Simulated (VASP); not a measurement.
VASP runs on NaH (rock salt) share one base input (PBE GGA, plane waves, VASP's PBE PAW potentials (set 64)) and change the settings named in each case.

File KPOINTS:
```
Automatic mesh
0
Gamma
8 8 8
0 0 0
```

### INCAR
```
SYSTEM = NaH
PREC = Accurate; ENCUT = 400; LREAL = .FALSE.
LASPH = .TRUE.
EDIFF = 1E-6; NELM = 100; ALGO = Normal
ISMEAR = 0; SIGMA = 0.05
GGA = PE
ISIF = 2
LWAVE = .FALSE.; LCHARG = .FALSE.
```

### POSCAR
```
NaH
1
    0.0000000000     2.4400000000     2.4400000000
    2.4400000000     0.0000000000     2.4400000000
    2.4400000000     2.4400000000     0.0000000000
Na H
1 1
Direct
  0.0000000000   0.0000000000   0.0000000000
  0.5000000000   0.5000000000   0.5000000000
```

POTCAR, in this order: Na_pv H (PBE.64 set). Program: vasp_std.

```tsv
change	irreducible k-points
base run	29
ISYM = -1	512
ISYM = 0	260
ISYM = 1	29
SYMPREC = 1E-3	29
```

The compound is NaH in the rock salt structure. The cell was not relaxed at this level.
